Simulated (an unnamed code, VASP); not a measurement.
# Cross-check of KTiS2 (alpha-NaFeO2 prototype) between VASP and the unnamed code

One calculation is typed for both programs; each brings its own data sets. How far apart do they land? The cell is invented: As first built, before any earlier steps moved the atoms or strained the cell (in the runner's words): alpha-NaFeO2 prototype, lattice guessed from radii. It may not be a known or stable phase. The cell is taken from a series of runs on this material, whose earlier steps may have relaxed, scaled, displaced or heated it; both programs get it as it stands.

Program: the unnamed code. Level of theory: plane waves, with VASP 6.6.1 beside it; PBE with D3(BJ), DFT+U. Results are calculated unless marked as measured.

### Step 1. Set-up

It takes space group R-3m (No. 166, trigonal). Conventional cell: a = 3.620 Å, b = 3.620 Å, c = 22.085 Å, α = 90.00°, β = 90.00°, γ = 120.00°. K has 6 S at 2.64 Å nearest. Nearest to Ti lie 6 S at 2.94 Å. Nearest to S lie 3 K at 2.64 Å and 3 Ti at 2.94 Å. As first built, before any earlier steps moved the atoms or strained the cell (in the runner's words): alpha-NaFeO2 prototype, lattice guessed from radii. Farther neighbours and most contacts between anions are not listed.

### Step 2. The unnamed code: relaxation of cell and atoms, PBE with D3(BJ), DFT+U

The unnamed code runs on its default PAW (the set named soft_2) files.

The relaxed volume is the usual yardstick between codes: in a stiff, nearly cubic crystal its relative difference is about their pressure difference at one cell divided by the bulk modulus.

The input, input.yaml:

```yaml
crystal:
  lattice:
    - [1.81018315, 1.045109729, 7.3615]
    - [-1.81018315, 1.045109729, 7.3615]
    - [0.0, -2.090219457, 7.3615]
  atoms:
    - { symbol: K, position: [0.0, 0.0, 0.0] }
    - { symbol: Ti, position: [0.5, 0.5, 0.5], spin: 1.0 }
    - { symbol: S, position: [0.26, 0.26, 0.26] }
    - { symbol: S, position: [0.74, 0.74, 0.74] }
magnetization:
  spin_polarized: true
kpoints:
  mp_grid: { grid: [7, 7, 7] }
hamiltonian:
  xc: pbe
  hubbard:
    sites: [{ species: Ti, l: d, u_eff: 1.95 }]
    projectors: ortho-atomic
  dispersion: d3bj
scf:
  occupations: { method: fermi_dirac, width: 0.05 }
output: {}
relax:
  cell: {}
  max_steps: 40
```

Started as:

```
> dft run input.yaml --threads 4 --pin off --max-ram 8192MiB --backend cpu --events-out ev --progress --plain --runs-dir out
```

Numbers of over 12 decimals in the logs are rounded to 6 here.

Output:

```text
basis.fft_grid_basis auto: the FFT boxes are laid along the combinations [[1, 0, -1], [0, 1, -1], [0, 0, 1]] of the cell's own vectors, 3.620, 3.620 and 7.652 Å long. The dense box has 25×25×54 points. Along the cell's own vectors, as sized, it would have 54×54×54, 4.67 times as many. Of the 12 symmetry operations that the crystal satisfies within crystal.symmetry.tolerance (time reversal apart; of a slab, those that [...]
Engine: dft, aarch64-unknown-linux-gnu
Pseudopotentials: kind: paw
Pseudopotential: K, paw, valence charge 9, recommended cutoff 420 eV (normal), K.paw
Pseudopotential: Ti, paw, valence charge 12, recommended cutoff 420 eV (normal), Ti.paw
Pseudopotential: S, paw, valence charge 6, recommended cutoff 420 eV (normal), S.paw
Functional definition: PBE
  parameter kappa = 0.804
  parameter beta = 0.066725
  exchange = pbe_x(kappa = kappa, mu = beta*pi^2/3)
  correlation = pbe_c(beta = beta)
Crystal: 4 atoms, lattice volume = 83.561 Å³
Basis set: ecut = 420 eV, 1615 PW (Γ), FFT grids on a1−a3, a2−a3, a3, exchange–correlation on 50×50×108 points (8 copies of the dense FFT grid, shifted against one another)
Bands: 21, of which v1, the nominal top of the filled ones, is band 17 counted from 1 (16 counted from 0)
Symmetry: 12 space group operations
Space group: R-3m (ITA 166), of the structure as read, at distance tolerance 4.4e-5 Å
Magnetic group: BNS 166.97 (UNI 1327), of the structure as read, at distance tolerance 4.4e-5 Å
k-points: 44 of 343
Non-local potential: K, projectors of the file, l = 0: 3, l = 1: 2, l = 2: 2
Non-local potential: Ti, projectors of the file, l = 0: 3, l = 1: 2, l = 2: 3, l = 3: 1
Non-local potential: S, projectors of the file, l = 0: 2, l = 1: 2, l = 2: 2
PAW form: soft (Blöchl's): semilocal exchange-correlation on the pseudo side does not see the compensation charge
PAW one-centre angular grid: K, 110 points (default); XC on 64 Gauss nodes
PAW one-centre angular grid: Ti, 590 points (default); XC on 64 Gauss nodes
PAW one-centre angular grid: S, 110 points (default); XC on 64 Gauss nodes
Initial density: superposition of atomic densities (chi_scale 0.1, normalization cell, long waves kept (reshape's long-wave potential 0.12 eV rms))
Starting moments: Σ|m| = 1 μB on 1 of 4 sites
Initial wavefunctions: pseudopotential atomic-orbital guess
Functional: x = pbe(κ = 0.804, μ = 0.219515), c = pbe(β = 0.066725)
SCF iter   1: F=—  HF=-5846.287152 eV  |F-HF|=—  |Δ(HF+E_count)|=         —  Δρ=4.95e-2 (↑4.95e-2 ↓3.45e-2)  dr2=2.76e1  dr2_m=8.97e-2  M=0.786 μB ∫|m|=0.823 μB  β_m=0.30  ethr=3.10e-3  ⟨swp⟩=7.0  Hψ=9705  notcnv=0
preconditioner: auto → Kerker (q_TF=auto, 2.337 Å⁻¹)  [metal: Δε(μ)=0.029 eV  Ē_g=10.650 eV  σ=0.050 eV  W_gap=0.14  n_scr=22 (ndim 8)  ℏωp=19.5 eV  f_vac=0.000  D(μ)=0.99/eV (n_scr^D=2)]
spin=Collinear: Kerker preconditioning applied to the charge; magnetization (m = ρ↑ − ρ↓) channel mixes plain (no charge-response kernel on spin).
SCF iter   2: F=—  HF=-5843.993284 eV  |F-HF|=—  |Δ(HF+E_count)|=    2.29e0  Δρ=2.48e-2 (↑2.28e-2 ↓2.48e-2)  dr2=1.23e1  dr2_m=1.39e-2  M=0.983 μB ∫|m|=1.102 μB  β_m=1.00  ethr=3.10e-3  ⟨swp⟩=3.0  Hψ=4559  notcnv=0
SCF iter   3: F=—  HF=-5843.051240 eV  |F-HF|=—  |Δ(HF+E_count)|=   9.42e-1  Δρ=5.63e-2 (↑5.63e-2 ↓1.93e-2)  dr2=6.66e0  dr2_m=3.08e-1  M=1.207 μB ∫|m|=2.007 μB  β_m=1.00  ethr=3.10e-3  ⟨swp⟩=3.4  Hψ=4181  notcnv=0
SCF iter   4: F=—  HF=-5848.936164 eV  |F-HF|=—  |Δ(HF+E_count)|=    5.88e0  Δρ=9.30e-2 (↑9.30e-2 ↓3.42e-2)  dr2=3.82e1  dr2_m=8.17e-1  M=0.727 μB ∫|m|=0.779 μB  β_m=0.30  ethr=3.10e-3  ⟨swp⟩=5.1  Hψ=5881  notcnv=0  defer=1
SCF iter   5: F=—  HF=-5843.637779 eV  |F-HF|=—  |Δ(HF+E_count)|=    5.30e0  Δρ=4.44e-2 (↑4.44e-2 ↓2.16e-2)  dr2=9.31e0  dr2_m=1.10e-1  M=0.999 μB ∫|m|=1.136 μB  β_m=0.30  ethr=3.10e-3  ⟨swp⟩=3.6  Hψ=5393  notcnv=0  defer=2
SCF iter   6: F=—  HF=-5842.916180 eV  |F-HF|=—  |Δ(HF+E_count)|=   7.22e-1  Δρ=2.90e-2 (↑2.90e-2 ↓1.79e-2)  dr2=4.83e0  dr2_m=2.60e-2  M=1.000 μB ∫|m|=1.203 μB  β_m=0.30  ethr=3.10e-3  ⟨swp⟩=2.5  Hψ=2843  notcnv=0  defer=2
SCF iter   7: F=—  HF=-5842.608746 eV  |F-HF|=—  |Δ(HF+E_count)|=   3.07e-1  Δρ=3.72e-2 (↑3.72e-2 ↓1.07e-2)  dr2=4.83e0  dr2_m=1.53e-1  M=1.160 μB ∫|m|=2.017 μB  β_m=1.00  ethr=3.10e-3  ⟨swp⟩=3.4  Hψ=4517  notcnv=0  defer=2
SCF iter   8: F=—  HF=-5842.414776 eV  |F-HF|=—  |Δ(HF+E_count)|=   1.94e-1  Δρ=7.55e-3 (↑4.62e-3 ↓7.55e-3)  dr2=2.97e-1  dr2_m=5.19e-3  M=1.024 μB ∫|m|=1.952 μB  β_m=0.30  ethr=3.10e-3  ⟨swp⟩=2.2  Hψ=2785  notcnv=0
[...]
- [0, -2.131232, 7.145710]
  atoms:
    - { symbol: K, position: [0, 0, 0] }
    - { symbol: Ti, position: [0.500000, 0.500000, 0.5] }
    - { symbol: S, position: [0.230094, 0.230094, 0.230094] }
    - { symbol: S, position: [0.769906, 0.769906, 0.769906] }
--- Search for a lower minimum behind the relaxation: the rows below count on from the relaxation's ---
Initial density: superposition of atomic densities (chi_scale 0.1, normalization cell, long waves kept (reshape's long-wave potential 0.20 eV rms))
SCF iter   1: F=—  HF=-5848.288445 eV  |F-HF|=—  |Δ(HF+E_count)|=         —  Δρ=4.74e-2 (↑4.74e-2 ↓2.19e-2)  dr2=1.24e1  dr2_m=2.77e-1  M=0.527 μB ∫|m|=0.624 μB  β_m=0.30  ethr=3.10e-3  ⟨swp⟩=6.8  Hψ=10013  notcnv=0
preconditioner: auto → Kerker (q_TF=auto, 2.333 Å⁻¹)  [metal: Δε(μ)=0.032 eV  Ē_g=11.001 eV  σ=0.050 eV  W_gap=0.16  n_scr=22 (ndim 8)  ℏωp=19.4 eV  f_vac=0.000  D(μ)=2.17/eV (n_scr^D=16)]
spin=Collinear: Kerker preconditioning applied to the charge; magnetization (m = ρ↑ − ρ↓) channel mixes plain (no charge-response kernel on spin).
SCF iter   2: F=—  HF=-5847.237443 eV  |F-HF|=—  |Δ(HF+E_count)|=    1.05e0  Δρ=1.76e-2 (↑1.76e-2 ↓1.58e-2)  dr2=3.51e0  dr2_m=3.17e-2  M=0.859 μB ∫|m|=0.969 μB  β_m=0.30  ethr=3.10e-3  ⟨swp⟩=3.7  Hψ=4633  notcnv=0
[...]
spin-set hold released at iteration 5 (site moments contracting): the magnetisation degrees of freedom join the quasi-Newton model from the next iteration; the mixer history was flushed
[...]
SCF iter  13: F=—  HF=-5846.893458 eV  |F-HF|=—  |Δ(HF+E_count)|=   8.16e-4  Δρ=5.39e-4 (↑5.39e-4 ↓9.44e-5)  dr2=1.89e-4  dr2_m=5.39e-5  M=1.000 μB ∫|m|=1.138 μB  β_m=0.93  ethr=4.31e-6  ⟨swp⟩=2.1  Hψ=2873  notcnv=0  defer=2
SCF iter  14: F=—  HF=-5846.893670 eV  |F-HF|=—  |Δ(HF+E_count)|=   2.12e-4  Δρ=2.96e-4 (↑2.96e-4 ↓3.23e-5)  dr2=2.99e-5  dr2_m=1.71e-5  M=1.000 μB ∫|m|=1.142 μB  β_m=0.96  ethr=5.73e-7  ⟨swp⟩=2.0  Hψ=2719  notcnv=0  defer=2
SCF iter  15: F=—  HF=-5846.893752 eV  |F-HF|=—  |Δ(HF+E_count)|=   8.22e-5  Δρ=1.55e-4 (↑1.55e-4 ↓1.31e-5)  dr2=7.15e-6  dr2_m=4.65e-6  M=1.000 μB ∫|m|=1.143 μB  β_m=0.98  ethr=9.07e-8  ⟨swp⟩=2.1  Hψ=3187  notcnv=0  defer=2
SCF iter  16: F=—  HF=-5846.893781 eV  |F-HF|=—  |Δ(HF+E_count)|=   2.89e-5  Δρ=1.84e-5 (↑1.84e-5 ↓3.87e-6)  dr2=1.60e-7  dr2_m=6.07e-8  M=1.000 μB ∫|m|=1.144 μB  β_m=0.99  ethr=2.17e-8  ⟨swp⟩=2.0  Hψ=3305  notcnv=0  defer=2
SCF iter  17: F=-5846.893782 eV  HF=-5846.893782 eV  |F-HF|=6.63e-9  |Δ(HF+E_count)|=   4.02e-7  Δρ=1.79e-6 (↑1.79e-6 ↓8.28e-7)  dr2=2.94e-9  dr2_m=6.06e-10  M=1.000 μB ∫|m|=1.144 μB  ethr=3.03e-10  ⟨swp⟩=2.8  Hψ=3983  notcnv=0
SCF 1 converged in 17 iterations: F = -5846.893782 eV  dr2 = 2.94e-9
Symmetry: 4 space group operations
k-points: 100 of 343
Initial density: read from a saved state, or passed on in memory by an earlier SCF of this step, an earlier step, the calling program or the single point that the run made first
Initial wavefunctions: those read from a saved state, or passed on in memory by an earlier step or the calling program
iter 1 solved again at ethr=8.69e-12 eV; its pass at ethr=3.03e-6 eV (dr2=2.87e-9 eV) is discarded
SCF iter   1: F=—  HF=-5846.893782 eV  |F-HF|=—  |Δ(HF+E_count)|=         —  Δρ=1.81e-6 (↑1.81e-6 ↓8.26e-7)  dr2=2.87e-9  dr2_m=6.35e-10  M=1.000 μB ∫|m|=1.144 μB  ethr=8.69e-12  ⟨swp⟩=1.0  Hψ=24781  notcnv=0
spin=Collinear: Resta preconditioning applied to the charge; magnetization (m = ρ↑ − ρ↓) channel mixes plain (no charge-response kernel on spin).
SCF iter   2: F=—  HF=-5846.890251 eV  |F-HF|=—  |Δ(HF+E_count)|=   3.53e-3  Δρ=1.68e-3 (↑1.68e-3 ↓1.21e-3)  dr2=5.95e-3  dr2_m=6.17e-5  M=1.000 μB ∫|m|=1.139 μB  ethr=3.03e-6  ⟨swp⟩=1.0  Hψ=23052  notcnv=0
SCF iter   3: F=—  HF=-5846.891556 eV  |F-HF|=—  |Δ(HF+E_count)|=   1.31e-3  Δρ=3.42e-4 (↑3.42e-4 ↓2.80e-4)  dr2=5.75e-4  dr2_m=2.85e-5  M=1.000 μB ∫|m|=1.142 μB  ethr=3.03e-6  ⟨swp⟩=1.0  Hψ=13378  notcnv=0
SCF iter   4: F=—  HF=-5846.893751 eV  |F-HF|=—  |Δ(HF+E_count)|=   2.19e-3  Δρ=6.37e-5 (↑6.37e-5 ↓3.03e-5)  dr2=1.29e-5  dr2_m=7.48e-7  M=1.000 μB ∫|m|=1.144 μB  ethr=2.20e-6  ⟨swp⟩=1.0  Hψ=9590  notcnv=0
a single-point calculation of the run's input, under the relaxation's own `scf.mixing.negative_modes` where the relaxation goes by `scf.lower_state_search: light` itself or types `scf.max_iter`, was made at the relaxed geometry, from the atoms, in 21 SCF iterations in all. It converged +0.0 meV from the relaxation's final energy, with moments (0.00, 0.82, -0.02, -0.02 Bohr magnetons, atom by atom), which does not count as lower, and the relaxation's result stands. No further magnetic order was relaxed to its end, and one can end lower (see `relax.adjacent_minimum`).
SCF converged after 6 iterations
Magnetization: 1.0000 μB (17.0000 up, 16.0000 down)
Absolute magnetization: 1.1438 μB (∫|ρ↑−ρ↓|, with the PAW one-centre terms)
Spin contamination: 0.0082 ħ² per cell (⟨S²⟩ above its minimum at these occupations)
Per-site moments (μB) at R_I (Å): [(0.00249914, 1.267404), (0.817100, 1.042811), (-0.020729, 1.042811), (-0.020729, 1.042811)]
Free energy (F): -5846.893782 eV
Harris-Foulkes:  -5846.893782 eV  (|F-HF|=1.82e-12)
Internal energy: -5846.893775 eV  (E = F + TS)
E sigma→0 (E₀):  -5846.893778 eV
Entropy (-TS):   -0.000007 eV (-0.002 meV/atom)
Fermi energy:    8.387131 eV
--- Per-component energies (eV) ---
  E_band       = -287.326074
  E_kinetic    = 742.428507
  E_local      = -1950.575676  (includes V_loc(G=0)·N_el)
  E_nonlocal   = 77.471178
  E_hartree    = 758.460083
  E_xc         = -429.318968
  E_vxc        = -464.933685  (∫ρ·V_xc dr)
  E_hubbard    = 1.284961  (on-site DFT+U / exact-exchange correction)
  E_vhub       = 0.051464  (the Hubbard potential's part of the band-sum identity)
  E_paw        = -3029.739003  (= ΣΔE_a)
  E_vpaw       = -208.688164  (= ΣTr[D̂ρ^β])
  E_aug_tail   = 0.000122  (compensation charges beyond the density's cutoff)
  E_ewald      = -2015.456932
  E_disp       = -1.448047  (pairwise vdW)
  E_smearing   = -0.000007  (= −TS)
  E_closure    = -0.000000  (closes the sum)
  Σ components = -5846.893782   (vs F -5846.893782, Δ=0.00e0)
--- Forces (eV/Å), atoms counted from 1 ---
  atom   1  K      0.00000000    -0.00000000     0.00000000
  atom   2  Ti    -0.00000000     0.00000000     0.00000000
  atom   3  S     -0.00000000     0.00000000     0.00036883
  atom   4  S      0.00000000    -0.00000000    -0.00036883
  max |Σ_I F_I| component: 2.31e-18 eV/Å
--- Stress (GPa, compression-positive) ---
        0.006417       0.000000       0.000000
        0.000000       0.006417      -0.000000
        0.000000      -0.000000      -0.049337
  P = ⅓ Tr σ = -0.0122 GPa (-0.122 kbar)
--- Relaxed structure (7 steps of the walk, 7 accepted, 1 SCFs on fresh bases) ---
  F+E_penalty+E_count = -5846.89378175 eV   max|allowed force component| = 3.688e-4 eV/Å   (the final SCF, on the basis selected at the relaxed cell)
  cell:  # Å, volume = 84.3254 Å³
    - [1.845701, 1.065616, 7.145710]
    - [-1.845701, 1.065616, 7.145710]
    - [0, -2.131232, 7.145710]
  atoms:
    - { symbol: K, position: [0, 0, 0] }
    - { symbol: Ti, position: [0.500000, 0.500000, 0.5] }
    - { symbol: S, position: [0.230094, 0.230094, 0.230094] }
    - { symbol: S, position: [0.769906, 0.769906, 0.769906] }
```

Elapsed: 42 s, on 4 threads of Arm Neoverse V2, shared host; peak memory 1.1 GiB.

(Continued in part 2 of 2.)

[Lines on the potential files, build, host, timing and source positions are cut from VASP's logs without a mark.]

[Logs are printed without paths, hosts, clocks, repeated set-up lines and the standing remarks that a program may print on its own settings, such as how far it seeks lower states.]

[Hosts, paths, dates, database ids (printed as entryN), source tags and the programs' standing remarks are cut or masked in the printed files.]

[VASP runs that did not converge can be left out without a line of their own.]
